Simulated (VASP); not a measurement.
Given:

```
PbTiO3
1.0
    3.88117     0.00000     0.00000
    0.00000     3.88117     0.00000
    0.00000     0.00000     4.15985
Pb Ti O
1 1 3
Direct
  0.00000   0.00000   0.00038
  0.50000   0.50000   0.53763
  0.50000   0.50000   0.11010
  0.50000   0.00000   0.61654
  0.00000   0.50000   0.61654
```

Level of theory: PBEsol GGA, VASP's PBE PAW potentials (set 64) (plane waves; VASP). Numerical set-up: 520 eV cut-off, 7×7×6 Γ-centred mesh, tetrahedra with Blöchl corrections, potentials Pb_d Ti_sv O.

### Question
Predict the energy per atom (σ→0).

### Answer

```yaml
energy per atom (σ→0): -7.965 eV/atom
```

The structure comes from a measured TiPbO3 entry (P4mm) of the Crystallography Open Database, whose conditions weren't checked. It was relaxed first.
